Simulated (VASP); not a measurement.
All values below come from PBE GGA, VASP's PBE PAW potentials (set 64) (plane waves; VASP).

Input for VASP

File KPOINTS:
```
Regular mesh
0
Gamma
  4 5 3
```

INCAR:
```
# general
SYSTEM   =  SnO
PREC     =  Accurate
ENCUT    =  520   # plane-wave cut-off (eV)
LREAL    =  .False.
LASPH    =  .True.   # aspherical one-centre terms

# electronic loop
EDIFF    =  1E-6
NELM     =  100   # most electronic steps
ALGO     =  Normal   # blocked Davidson
LMAXMIX  =  4   # l cut-off of mixed one-centre charges

# smearing
ISMEAR   =  0
SIGMA    =  0.05   # width (eV)

# functional
GGA      =  PE   # PBE

# ions
ISIF     =  2

# output
LWAVE    =  .False.
LCHARG   =  .False.
```

**POSCAR**
```
SnO
1.0
  3.7704460000   0.0000000000   0.0000000000
  0.0000000000   3.6933120000   0.0000000000
  0.0000000000   0.0000000000   4.7863180000
Sn O
2 2
Cartesian
  1.8852230000   0.0000000000   3.6471743160
  0.0000000000   1.8466560000   1.1391436840
  1.8852230000   1.8466560000   0.0000000000
  0.0871576297   0.0000000000   0.0000000000
```

POTCAR, in this order: Sn_d O (PBE.64 set). Program: vasp_std.

Output

OSZICAR:
```
       N       E                     dE             d eps       ncg     rms          rms(c)
DAV:   1     0.404639274706E+03    0.40464E+03   -0.20784E+04  1008   0.262E+03
DAV:   2     0.282078427689E+02   -0.37643E+03   -0.37077E+03  1088   0.582E+02
DAV:   3    -0.241459339069E+02   -0.52354E+02   -0.52113E+02  1216   0.194E+02
DAV:   4    -0.260605667718E+02   -0.19146E+01   -0.19121E+01  1152   0.412E+01
DAV:   5    -0.261136186943E+02   -0.53052E-01   -0.53047E-01  1304   0.694E+00    0.118E+01
DAV:   6    -0.224485176108E+02    0.36651E+01   -0.23045E+01  1696   0.512E+01    0.455E+00
DAV:   7    -0.224835099906E+02   -0.34992E-01   -0.20306E+00  1144   0.964E+00    0.258E+00
DAV:   8    -0.224878507152E+02   -0.43407E-02   -0.52098E-01  1584   0.602E+00    0.103E+00
DAV:   9    -0.224669297495E+02    0.20921E-01   -0.16913E-01  1576   0.449E+00    0.241E-01
DAV:  10    -0.224685403720E+02   -0.16106E-02   -0.15524E-02  1408   0.118E+00    0.145E-01
DAV:  11    -0.224681612785E+02    0.37909E-03   -0.35550E-03  1600   0.658E-01    0.296E-02
DAV:  12    -0.224682313094E+02   -0.70031E-04   -0.55057E-04  1152   0.148E-01    0.460E-02
DAV:  13    -0.224682029189E+02    0.28390E-04   -0.15943E-04  1472   0.154E-01    0.493E-03
DAV:  14    -0.224682043759E+02   -0.14569E-05   -0.14884E-05  1344   0.345E-02    0.434E-03
DAV:  15    -0.224682042473E+02    0.12857E-06   -0.13151E-06   864   0.101E-02
   1 F= -.22468204E+02 E0= -.22468204E+02  d E =-.944548E-06
```

OUTCAR:
```
------------------------ aborting loop because EDIFF is reached ----------------------------------------
  FORCE on cell =-STRESS in cart. coord.  units (eV):
  Direction    XX          YY          ZZ          XY          YZ          ZX
  --------------------------------------------------------------------------------------
  Total        4.6073399      5.1698406      3.4855979      0.0000000      0.0000000     -0.5095282
  in kB      110.7517403    124.2731951     83.7871838      0.0000000      0.0000000    -12.2480937
  external PRESSURE =     106.2707064 kB  Pullay stress =       0.0000000 kB
  volume of cell :       66.65
      direct lattice vectors                 reciprocal lattice vectors
     3.770446000  0.000000000  0.000000000     0.265220613  0.000000000  0.000000000
     0.000000000  3.693312000  0.000000000     0.000000000  0.270759687  0.000000000
     0.000000000  0.000000000  4.786318000     0.000000000  0.000000000  0.208928868
 POSITION                                       TOTAL-FORCE (eV/Angst)
 -----------------------------------------------------------------------------------
      1.88522      0.00000      3.64717         0.362257      0.000000     -1.266842
      0.00000      1.84666      1.13914         0.059793      0.000000      1.173460
      1.88522      1.84666      0.00000         0.446387      0.000000      0.185582
      0.08716      0.00000      0.00000        -0.868438      0.000000     -0.092199
 -----------------------------------------------------------------------------------
    total drift:                                0.000289      0.000000     -0.000016
  FREE ENERGIE OF THE ION-ELECTRON SYSTEM (eV)
  ---------------------------------------------------
  free  energy   TOTEN  =       -22.4682042473 eV

  energy  without entropy=      -22.4682033027  energy(sigma->0) =      -22.46820378
```
(Selected blocks of OUTCAR.)

File OUTCAR:
```
 val. band max:        8.0310616271   @ k =   0.0000   0.0000   0.0000

 cond. band min:       8.3002526162   @ k =   0.5000   0.4000   0.0000


 Fermi energy:         8.1626255938

 k-point     1 :       0.0000    0.0000    0.0000
  band No.  band energies     occupation
      1     -14.3896      2.00000
      2     -13.8569      2.00000
      3     -13.8304      2.00000
      4     -13.8294      2.00000
      5     -13.7678      2.00000
      6     -13.7635      2.00000
      7     -13.7157      2.00000
      8     -13.7047      2.00000
      9     -13.6717      2.00000
     10     -13.6693      2.00000
     11     -12.9436      2.00000
     12      -9.9012      2.00000
     13      -0.2238      2.00000
     14       0.9291      2.00000
     15       1.1498      2.00000
     16       1.1913      2.00000
     17       4.0629      2.00000
     18       4.3829      2.00000
     19       4.4801      2.00000
     20       8.0311      1.99980
     21      10.1700      0.00000
     22      12.1844      0.00000
     23      12.6007      0.00000
     24      12.8447      0.00000

 k-point     2 :       0.2500    0.0000    0.0000
  band No.  band energies     occupation
      1     -14.3589      2.00000
      2     -14.0205      2.00000
      3     -13.8175      2.00000
      4     -13.8133      2.00000
      5     -13.7859      2.00000
      6     -13.7736      2.00000
      7     -13.7356      2.00000
      8     -13.7167      2.00000
      9     -13.6856      2.00000
     10     -13.6720      2.00000
     11     -12.3580      2.00000
     12     -10.2622      2.00000
     13      -0.3480      2.00000
     14       0.9958      2.00000
     15       1.4771      2.00000
     16       1.5937      2.00000
     17       3.4110      2.00000
     18       3.8482      2.00000
     19       4.0098      2.00000
     20       7.3567      2.00000
     21      10.6455      0.00000
     22      11.5629      0.00000
     23      12.7354      0.00000
     24      13.2108      0.00000
...
```

Unless said otherwise, spin-orbit coupling is left out, though it shifts the bands of the heavy elements here.

The compound is SnO in a distorted litharge structure: the cell is strained so that a and b differ, and one O atom is moved by about 0.09 Å along x off its ideal site, which lowers the symmetry to Pm. The cell was not relaxed at this level. The k-mesh is coarse (spacing up to 0.44 per Å, 2π included), so the numbers may not be converged in it. It also skips the zone corner (0.5, 0.5, 0), where litharge SnO has its conduction band minimum, so the gap between the printed band edges is likely too large. The run is one of a series of settings (KPOINTS 4×5×3 Γ-centred mesh against the base run), some of them coarse on purpose.
